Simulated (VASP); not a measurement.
```xyz
54
Lattice="0.0000 8.9883 8.9883 8.9883 0.0000 8.9883 8.9883 8.9883 0.0000" Properties=species:S:1:pos:R:3 pbc="T T T"
Mg     0.0000     0.0000     0.0000
Mg     2.9961     2.9961     0.0000
Mg     5.9922     5.9922     0.0000
Mg     2.9961     0.0000     2.9961
Mg     5.9922     2.9961     2.9961
Mg     8.9883     5.9922     2.9961
Mg     5.9922     0.0000     5.9922
Mg     8.9883     2.9961     5.9922
Mg    11.9844     5.9922     5.9922
Mg     0.0000     2.9961     2.9961
Mg     2.9961     5.9922     2.9961
Mg     5.9922     8.9883     2.9961
Mg     2.9961     2.9961     5.9922
Mg     6.0252     6.0136     5.9455
Mg     7.4810     7.4874     7.4682
Mg     8.9582     8.9508     5.9639
Mg     5.9922     2.9961     8.9883
Mg     8.9613     5.9704     8.9656
Mg    11.9844     8.9883     8.9883
Mg     0.0000     5.9922     5.9922
Mg     2.9961     8.9883     5.9922
Mg     5.9922    11.9844     5.9922
Mg     2.9961     5.9922     8.9883
Mg     6.0372     9.0275     9.0286
Mg     8.9883    11.9844     8.9883
Mg     5.9922     5.9922    11.9844
Mg     8.9883     8.9883    11.9844
Mg    11.9844    11.9844    11.9844
Se     1.4980     1.4980     1.4980
Se     4.4942     4.4942     1.4980
Se     7.4902     7.4902     1.4980
Se     4.4942     1.4980     4.4942
Se     7.4903     4.4942     4.4942
Se    10.4864     7.4902     4.4942
Se     7.4902     1.4980     7.4902
Se    10.4864     4.4942     7.4902
Se    13.4825     7.4902     7.4902
Se     1.4980     4.4942     4.4942
Se     4.4942     7.4903     4.4942
Se     7.4902    10.4864     4.4942
Se     4.4942     4.4942     7.4903
Se    10.4864    10.4864     7.4903
Se     7.4902     4.4942    10.4864
Se    10.4864     7.4903    10.4864
Se    13.4825    10.4864    10.4864
Se     1.4980     7.4902     7.4902
Se     4.4942    10.4864     7.4902
Se     7.4902    13.4825     7.4902
Se     4.4942     7.4902    10.4864
Se     7.4903    10.4864    10.4864
Se    10.4864    13.4825    10.4864
Se     7.4902     7.4902    13.4825
Se    10.4864    10.4864    13.4825
Se    13.4825    13.4825    13.4825
```
Cell charge +1.

These are PBE GGA, VASP's PBE PAW potentials (set 64) (plane waves; VASP 6.6.1) values and carry that method's errors. Settings: PREC = Normal, LREAL = Auto, ISYM = 0, NELECT = 211.0, EDIFF = 1E-5, 400 eV cut-off, 1×1×1 Γ-centred mesh, Gaussian smearing of 0.050 eV, potentials Mg Se. The cell's moment is fixed (NUPDOWN = 1).

The cell is charged, with a uniform compensating background. The supercell is sampled at Γ alone, which is coarse: total energies, pressure and levels can be off, energies of defects by several tenths of an eV. The run has a spin-polarised start.

### Question
The ions are relaxed. Give the cell that the relaxation ends in.

### Answer

```xyz
54
Lattice="0.0000 8.9883 8.9883 8.9883 0.0000 8.9883 8.9883 8.9883 0.0000" Properties=species:S:1:pos:R:3 pbc="T T T"
Mg    17.9646     8.9859     8.9850
Mg     2.9907     2.9824     0.0129
Mg     5.9903     5.9914     0.0074
Mg    11.9507     8.9963     3.0118
Mg     5.9630     3.0046     3.0033
Mg     9.0289    14.9477    11.8886
Mg     5.9875     8.9931    14.9709
Mg     9.0155    11.9431    15.0044
Mg    12.0236    14.9592    15.0153
Mg    17.9514    11.9871    11.9792
Mg    11.9504     5.9864    11.9756
Mg    14.9608     8.9945    11.9170
Mg     2.9865     3.0203     5.9810
Mg     5.9088     5.8013     5.5657
Mg     7.1982     7.5398     7.5061
Mg     9.1693     9.1167     5.6856
Mg     5.9791     2.9953     8.9207
Mg     9.1674     5.8353     9.2664
Mg    12.0116     9.0045     8.9443
Mg    17.9602    14.9882    14.9813
Mg     3.0087     8.9773     6.0507
Mg     5.9880    11.9796     6.0563
Mg     3.0070     6.0022     8.9313
Mg     5.8717     9.1946     9.4442
Mg     9.0082    12.0126     8.9541
Mg    14.9606    14.9714    12.0498
Mg     9.0223     9.0132    12.0631
Mg    12.0013    11.9813    11.9820
Se     1.4748     1.5019     1.5068
Se     4.4718     4.4979     1.5038
Se     7.4949     7.4834     1.4931
Se     4.4684     1.5056     4.4930
Se     7.6151     4.3857     4.3852
Se    10.5334     7.3972     4.4540
Se     7.4904     1.4888     7.4798
Se    10.4701     4.5082     7.5159
Se    13.4977     7.4905     7.4886
Se     1.4665     4.4946     4.4836
Se     4.4330     7.5396     4.4237
Se     7.4276    10.5036     4.4694
Se     4.5503     4.5589     7.4031
Se    10.4606    10.4616     7.4454
Se     7.4217     4.4759    10.4988
Se    10.5198     7.5629    10.5048
Se    13.4777    10.5141    10.4349
Se     1.4809     7.4909     7.4898
Se     4.5473    10.4311     7.5760
Se     7.4893    13.4924     7.4974
Se     4.4182     7.4332    10.5729
Se     7.6026    10.6052    10.6049
Se    10.5539    13.4629    10.4223
Se     7.4888     7.4979    13.4824
Se    10.5546    10.4890    13.5318
Se    13.4853    13.4414    13.5266
```
Cell charge +1. The cell ends with 1.00 μB, on the first 30 sites 0.00 0.00 0.00 0.00 0.00 0.00 0.00 0.00 0.00 0.00 0.00 0.00 0.00 0.03 0.06 0.00 0.00 0.00 0.00 0.00 0.00 0.00 0.00 0.04 0.00 0.00 0.00 0.00 0.00 0.00 μB.

### Question
How much energy does the relaxation gain?

### Answer
The energy (σ→0) changes by -30.4 meV/atom, in 24 ionic steps.

```csv
step,E(σ→0) (eV),max force (eV/Å),pressure (GPa),volume (Å³)
1,-193.6398,2.154,0.28,1452.32
2,-194.3591,1.385,0.30,1452.32
3,-194.9203,0.628,0.44,1452.32
4,-195.1130,0.326,0.42,1452.32
5,-195.1976,0.234,0.42,1452.32
6,-195.2262,0.106,0.43,1452.32
7,-195.2319,0.103,0.44,1452.32
8,-195.2402,0.091,0.44,1452.32
9,-195.2414,0.082,0.45,1452.32
10,-195.2482,0.070,0.45,1452.32
11,-195.2531,0.078,0.45,1452.32
12,-195.2583,0.061,0.44,1452.32
13,-195.2626,0.081,0.43,1452.32
14,-195.2673,0.073,0.43,1452.32
15,-195.2687,0.073,0.42,1452.32
16,-195.2727,0.060,0.41,1452.32
17,-195.2747,0.054,0.41,1452.32
18,-195.2776,0.033,0.40,1452.32
19,-195.2778,0.037,0.40,1452.32
20,-195.2799,0.044,0.39,1452.32
21,-195.2804,0.048,0.39,1452.32
22,-195.2823,0.044,0.39,1452.32
23,-195.2824,0.042,0.39,1452.32
24,-195.2839,0.030,0.38,1452.32
```

The cell is a supercell with a defect, built from a database entry that may be metastable or hypothetical: Mg_Se, charge +1.
